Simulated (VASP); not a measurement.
These are LDA (Ceperley-Alder, Perdew-Zunger), VASP's LDA PAW potentials (set 64) (plane waves; VASP) values and carry that method's errors.

A VASP calculation is set up with these files.

File KPOINTS:
```
k-points along high-symmetry lines
15
Line-mode
Reciprocal
  0.000000   0.000000   0.000000 ! GAMMA
  0.500000  -0.000000   0.500000 ! X

  0.500000  -0.000000   0.500000 ! X
  0.625000   0.250000   0.625000 ! U

  0.375000   0.375000   0.750000 ! K
  0.000000   0.000000   0.000000 ! GAMMA

  0.000000   0.000000   0.000000 ! GAMMA
  0.500000   0.500000   0.500000 ! L

  0.500000   0.500000   0.500000 ! L
  0.500000   0.250000   0.750000 ! W

  0.500000   0.250000   0.750000 ! W
  0.500000  -0.000000   0.500000 ! X
```

**INCAR**
```
LREAL  =  .False.
LWAVE  =  .False.
LASPH  =  .True.   ! aspherical one-centre terms
EDIFF  =  1E-7   ! SCF stop (eV)
ISMEAR  =  0
ICHARG  =  11
ALGO  =  Normal
NELM  =  100
LORBIT  =  11   ! lm-projected
ENCUT  =  400   ! plane-wave cut-off (eV)
LCHARG  =  .False.
LMAXMIX  =  4
SYSTEM  =  MgSe
SIGMA  =  0.05   ! width (eV)
PREC  =  Accurate
```

**POSCAR**
```
MgSe
1.0
  0.0000000000   2.6916030982   2.6916030982
  2.6916030982   0.0000000000   2.6916030982
  2.6916030982   2.6916030982   0.0000000000
Mg Se
1 1
direct
  0.0000000000   0.0000000000   0.0000000000
  0.5000000000   0.5000000000   0.5000000000
```

POTCAR, in this order: Mg Se (LDA.64 set). Program: vasp_std. Read from the step before: CHGCAR.

The run wrote:

OSZICAR:
```
       N       E                     dE             d eps       ncg     rms          rms(c)
DAV:   1     0.170149769667E+02    0.17015E+02   -0.31654E+03  1504   0.641E+02
DAV:   2    -0.678135713598E+01   -0.23796E+02   -0.22414E+02  1912   0.873E+01
DAV:   3    -0.744869048078E+01   -0.66733E+00   -0.66733E+00  1768   0.201E+01
DAV:   4    -0.745053907155E+01   -0.18486E-02   -0.18486E-02  2384   0.116E+00
DAV:   5    -0.745054036132E+01   -0.12898E-05   -0.12898E-05  1768   0.213E-02
DAV:   6    -0.745054037215E+01   -0.10838E-07   -0.10838E-07  2424   0.138E-03
   1 F= -.74505404E+01 E0= -.74505404E+01  d E =-.526764E-13
```

File OUTCAR:
```
 val. band max:        3.4996519361   @ k =   0.0000   0.0000   0.0000

 cond. band min:       5.2107063190   @ k =   0.5000   0.0000   0.5000



 k-point     1 :       0.0000    0.0000    0.0000
  band No.  band energies     occupation
      1      -9.6836      2.00000
      2       3.4997      2.00000
      3       3.4997      2.00000
      4       3.4997      2.00000
      5       6.1570      0.00000
      6      10.8444      0.00000
      7      10.8444      0.00000
      8      10.8444      0.00000

 k-point     2 :       0.0357    0.0000    0.0357
  band No.  band energies     occupation
      1      -9.6679      2.00000
      2       3.3473      2.00000
      3       3.4645      2.00000
      4       3.4645      2.00000
      5       6.3291      0.00000
      6      10.7256      0.00000
      7      10.9095      0.00000
      8      10.9095      0.00000

 k-point     3 :       0.0714    0.0000    0.0714
  band No.  band energies     occupation
      1      -9.6209      2.00000
      2       2.9758      2.00000
      3       3.3640      2.00000
      4       3.3640      2.00000
      5       6.7556      0.00000
      6      10.4228      0.00000
      7      11.0985      0.00000
      8      11.0985      0.00000

 k-point     4 :       0.1071    0.0000    0.1071
  band No.  band energies     occupation
      1      -9.5440      2.00000
      2       2.5100      2.00000
      3       3.2109      2.00000
      4       3.2109      2.00000
      5       7.2940      0.00000
      6      10.0295      0.00000
      7      11.3941      0.00000
      8      11.3983      0.00000

 k-point     5 :       0.1429    0.0000    0.1429
  band No.  band energies     occupation
      1      -9.4392      2.00000
      2       2.0183      2.00000
      3       3.0216      2.00000
      4       3.0216      2.00000
      5       7.8213      0.00000
      6       9.6100      0.00000
      7      10.7355      0.00000
      8      11.7726      0.00000
...
```

The density is held fixed in this step, so its total energy and stress have no physical meaning.

The compound is MgSe in the rock salt structure. It was relaxed first.
